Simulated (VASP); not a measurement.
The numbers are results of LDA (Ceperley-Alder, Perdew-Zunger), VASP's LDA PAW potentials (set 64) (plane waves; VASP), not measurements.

VASP input:

### KPOINTS
```
Automatic mesh
0
Gamma
11 11 11
0 0 0
```

### INCAR
```
! general
SYSTEM  =  Ca
PREC    =  Accurate
ENCUT   =  520
LREAL   =  .False.   ! projection in real space or not
LASPH   =  .True.   ! aspherical one-centre terms

! electronic loop
EDIFF   =  1E-6   ! SCF stop (eV)
NELM    =  100   ! most electronic steps
ALGO    =  Normal   ! blocked Davidson

! smearing
ISMEAR  =  1   ! Methfessel-Paxton
SIGMA   =  0.1

! ions
IBRION  =  2   ! conjugate gradients
NSW     =  60   ! most ionic steps
ISIF    =  3   ! ions, shape and volume
EDIFFG  =  -0.01

! output
LWAVE   =  .False.
LCHARG  =  .False.
```

File POSCAR:
```
Ca
1
    0.0000000000     2.6715458933     2.6715458933
    2.6715458933    -0.0000000000     2.6715458933
    2.6715458933     2.6715458933    -0.0000000000
Ca
1
Direct
  0.0000000000   0.0000000000   0.0000000000
```

POTCAR, in this order: Ca_sv (LDA.64 set). Program: vasp_std.

The run wrote:

OSZICAR:
```
       N       E                     dE             d eps       ncg     rms          rms(c)
DAV:   1     0.625229113922E+02    0.62523E+02   -0.52089E+03  1008   0.102E+03
DAV:   2    -0.800992990023E+00   -0.63324E+02   -0.63012E+02  1039   0.230E+02
DAV:   3    -0.217873328218E+01   -0.13777E+01   -0.13652E+01  1549   0.347E+01
DAV:   4    -0.222688298674E+01   -0.48150E-01   -0.48133E-01  1439   0.506E+00
DAV:   5    -0.222798149572E+01   -0.10985E-02   -0.10978E-02  1631   0.486E-01    0.221E+00
DAV:   6    -0.221182637242E+01    0.16155E-01   -0.16762E-02  1210   0.156E+00    0.134E+00
DAV:   7    -0.220645424185E+01    0.53721E-02   -0.20710E-02  1288   0.191E+00    0.104E-01
DAV:   8    -0.220595163633E+01    0.50261E-03   -0.24758E-03  1189   0.522E-01    0.187E-02
DAV:   9    -0.220595000080E+01    0.16355E-05   -0.83607E-05  1542   0.885E-02    0.375E-03
DAV:  10    -0.220595036132E+01   -0.36052E-06   -0.38842E-06  1347   0.185E-02
   1 F= -.22059504E+01 E0= -.22054799E+01  d E =-.220595E+01
       N       E                     dE             d eps       ncg     rms          rms(c)
DAV:   1    -0.220682802652E+01   -0.87803E-03   -0.24719E-02  1091   0.190E+00    0.178E-01
DAV:   2    -0.220612817807E+01    0.69985E-03   -0.23725E-03  1082   0.609E-01    0.903E-02
DAV:   3    -0.220596288157E+01    0.16530E-03   -0.13186E-03  1452   0.328E-01    0.310E-02
DAV:   4    -0.220596809567E+01   -0.52141E-05   -0.68126E-05  1136   0.105E-01    0.142E-02
DAV:   5    -0.220598555173E+01   -0.17456E-04   -0.36689E-05  1559   0.333E-02    0.449E-03
DAV:   6    -0.220598555122E+01    0.51227E-09   -0.46015E-07   638   0.690E-03
   2 F= -.22059856E+01 E0= -.22055136E+01  d E =-.351899E-04
```

### OUTCAR
```
------------------------ aborting loop because EDIFF is reached ----------------------------------------
  FORCE on cell =-STRESS in cart. coord.  units (eV):
  Direction    XX          YY          ZZ          XY          YZ          ZX
  --------------------------------------------------------------------------------------
  Total       -0.0033151     -0.0033151     -0.0033151      0.0000000      0.0000000      0.0000000
  in kB       -0.1397335     -0.1397335     -0.1397335      0.0000000      0.0000000      0.0000000
  external PRESSURE =      -0.1397335 kB  Pullay stress =       0.0000000 kB
  volume of cell :       38.01
      direct lattice vectors                 reciprocal lattice vectors
     0.000000000  2.668641232  2.668641232    -0.187361266  0.187361266  0.187361266
     2.668641232 -0.000000000  2.668641232     0.187361266 -0.187361266  0.187361266
     2.668641232  2.668641232  0.000000000     0.187361266  0.187361266 -0.187361266
 POSITION                                       TOTAL-FORCE (eV/Angst)
 -----------------------------------------------------------------------------------
      2.66864     -0.00000      2.66864        -0.000000      0.000000      0.000000
 -----------------------------------------------------------------------------------
    total drift:                                0.000000     -0.000000      0.000000
  FREE ENERGIE OF THE ION-ELECTRON SYSTEM (eV)
  ---------------------------------------------------
  free  energy   TOTEN  =        -2.2059855512 eV

  energy  without entropy=       -2.2045697141  energy(sigma->0) =       -2.20551361

 reached required accuracy - stopping structural energy minimisation
```
(Selected blocks of OUTCAR.)

CONTCAR:
```
Ca
   1.00000000000000
     0.0000000000000000    2.6686412322099229    2.6686412322099229
     2.6686412322099229   -0.0000000000000000    2.6686412322099229
     2.6686412322099229    2.6686412322099229    0.0000000000000000
  Ca
     1
Direct
     0.0000000000000000    1.0000000000000000    0.0000000000000000
```

**OUTCAR**
```
 val. band max:        2.2184613340   @ k =  -0.4545   0.0909   0.0000

 cond. band min:       2.2666970620   @ k =  -0.3636   0.2727   0.0909


 Fermi energy:         2.2245327110

 k-point     1 :       0.0000    0.0000    0.0000
  band No.  band energies     occupation
      1     -39.1170      2.00000
      2     -20.3070      2.00000
      3     -20.3070      2.00000
      4     -20.3070      2.00000
      5      -1.9924      2.00000
      6       4.5582      0.00000
      7       4.5582      0.00000
      8       4.5582      0.00000
      9       5.7655      0.00000

 k-point     2 :       0.0909    0.0000    0.0000
  band No.  band energies     occupation
      1     -39.1151      2.00000
      2     -20.3242      2.00000
      3     -20.3093      2.00000
      4     -20.3093      2.00000
      5      -1.8372      2.00000
      6       4.3968      0.00000
      7       4.6178      0.00000
      8       4.6178      0.00000
      9       5.7145      0.00000

 k-point     3 :       0.1818    0.0000    0.0000
  band No.  band energies     occupation
      1     -39.1100      2.00000
      2     -20.3698      2.00000
      3     -20.3154      2.00000
      4     -20.3154      2.00000
      5      -1.3869      2.00000
      6       3.9906     -0.00000
      7       4.7215      0.00000
      8       4.7215      0.00000
      9       5.6668      0.00000

 k-point     4 :       0.2727    0.0000    0.0000
  band No.  band energies     occupation
      1     -39.1034      2.00000
      2     -20.4289      2.00000
      3     -20.3234      2.00000
      4     -20.3234      2.00000
      5      -0.6901      2.00000
      6       3.4718     -0.00000
      7       4.6879      0.00000
      8       4.6879      0.00000
      9       5.8494      0.00000

 k-point     5 :       0.3636    0.0000    0.0000
  band No.  band energies     occupation
      1     -39.0973      2.00000
      2     -20.4824      2.00000
      3     -20.3307      2.00000
...
```

The crystal is Ca in the fcc structure, a metal: the spacing between "val. band max" and "cond. band min" comes from the finite k-mesh and is no band gap. This run relaxes it. Symmetry was kept, so distortions that lower it aren't found. The start is the result of an earlier pass.
